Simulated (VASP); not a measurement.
All values below come from LDA (Ceperley-Alder, Perdew-Zunger), VASP's LDA PAW potentials (set 64) (plane waves; VASP).

VASP ran on this input.

POSCAR:
```
TlCl
1
    3.6953272533     0.0000000000     0.0000000000
    0.0000000000     3.6953272533     0.0000000000
    0.0000000000     0.0000000000     3.6953272533
Tl Cl
1 1
Direct
  0.0000000000   0.0000000000   0.0000000000
  0.5000000000   0.5000000000   0.5000000000
```

INCAR:
```
# general
SYSTEM    =  TlCl
PREC      =  Accurate
ENCUT     =  400
LREAL     =  .False.   # projection in real space or not
LASPH     =  .True.

# electronic loop
EDIFF     =  1E-8
NELM      =  100
ALGO      =  Normal   # blocked Davidson
LMAXMIX   =  4   # l cut-off of mixed one-centre charges

# smearing
ISMEAR    =  0
SIGMA     =  0.01   # width (eV)

# ions
IBRION    =  8
NSW       =  1   # most ionic steps

# output
LWAVE     =  .False.
LCHARG    =  .False.

# other
LEPSILON  =  .True.
```

### KPOINTS
```
Automatic mesh
0
G
  10 10 10
0 0 0
```

POTCAR, in this order: Tl_d Cl (LDA.64 set). Program: vasp_std.

What VASP printed:

OUTCAR:
```


 HEAD OF MICROSCOPIC STATIC DIELECTRIC TENSOR (INDEPENDENT PARTICLE, excluding Hartree and local field effects)
 ------------------------------------------------------
           7.090020     0.000000    -0.000000
           0.000000     7.090020     0.000000
          -0.000000     0.000000     7.090020
 ------------------------------------------------------

 MACROSCOPIC STATIC DIELECTRIC TENSOR (including local field effects in DFT)
 ------------------------------------------------------
           6.411907    -0.000000     0.000000
           0.000000     6.411907     0.000000
          -0.000000     0.000000     6.411907
 ------------------------------------------------------

 PIEZOELECTRIC TENSOR (including local field effects)  for field in x, y, z        (e  Angst)
          XX          YY          ZZ          XY          YZ          ZX
  --------------------------------------------------------------------------------
  x     0.00000     0.00000     0.00000     0.00000     0.00000     0.00000
  y     0.00000     0.00000     0.00000     0.00000     0.00000     0.00000
  z     0.00000     0.00000     0.00000     0.00000     0.00000     0.00000

 PIEZOELECTRIC TENSOR (including local field effects)  for field in x, y, z        (C/m^2)
          XX          YY          ZZ          XY          YZ          ZX
  --------------------------------------------------------------------------------
  x     0.00000     0.00000     0.00000     0.00000     0.00000     0.00000
  y     0.00000     0.00000     0.00000     0.00000     0.00000     0.00000
  z     0.00000     0.00000     0.00000     0.00000     0.00000     0.00000

 BORN EFFECTIVE CHARGES (including local field effects) (in |e|, cummulative output)
 ---------------------------------------------------------------------------------
 ion    1
    1     2.17835     0.00000     0.00000
    2     0.00000     2.17835     0.00000
    3     0.00000     0.00000     2.17835
 ion    2
    1    -2.17835    -0.00000    -0.00000
    2     0.00000    -2.17835     0.00000
    3     0.00000    -0.00000    -2.17835

   1 f  =    1.885521 THz    11.847080 2PiTHz   62.894224 cm-1     7.797886 meV

   2 f  =    1.885521 THz    11.847080 2PiTHz   62.894224 cm-1     7.797886 meV

   3 f  =    1.885521 THz    11.847080 2PiTHz   62.894224 cm-1     7.797886 meV

   4 f/i=    0.006742 THz     0.042358 2PiTHz    0.224874 cm-1     0.027881 meV

   5 f/i=    0.006742 THz     0.042358 2PiTHz    0.224874 cm-1     0.027881 meV

   6 f/i=    0.006742 THz     0.042358 2PiTHz    0.224874 cm-1     0.027881 meV

 MACROSCOPIC STATIC DIELECTRIC TENSOR IONIC CONTRIBUTION
 ------------------------------------------------------
          38.444239     0.000000    -0.000000
           0.000000    38.444239     0.000000
          -0.000000     0.000000    38.444239
 ------------------------------------------------------

 ELASTIC MODULI CONTR FROM IONIC RELAXATION (kBar)
 Direction    XX          YY          ZZ          XY          YZ          ZX
 --------------------------------------------------------------------------------
 XX           0.0000      0.0000      0.0000      0.0000      0.0000      0.0000
 YY           0.0000      0.0000      0.0000      0.0000      0.0000      0.0000
 ZZ           0.0000      0.0000      0.0000      0.0000      0.0000      0.0000
 XY           0.0000      0.0000      0.0000      0.0000      0.0000      0.0000
 YZ           0.0000      0.0000      0.0000      0.0000      0.0000      0.0000
 ZX           0.0000      0.0000      0.0000      0.0000      0.0000      0.0000
 --------------------------------------------------------------------------------

 PIEZOELECTRIC TENSOR IONIC CONTR  for field in x, y, z        (C/m^2)
          XX          YY          ZZ          XY          YZ          ZX
  --------------------------------------------------------------------------------
  x     0.00000     0.00000     0.00000     0.00000     0.00000     0.00000
  y     0.00000     0.00000     0.00000     0.00000     0.00000     0.00000
  z     0.00000     0.00000     0.00000     0.00000     0.00000     0.00000
```
(Selected blocks of OUTCAR.)

The dielectric response may not be converged in the k-mesh; for small gaps it tends to come out too large.

The compound is TlCl in the CsCl type structure. It was relaxed first, which changed the volume by -11 %.
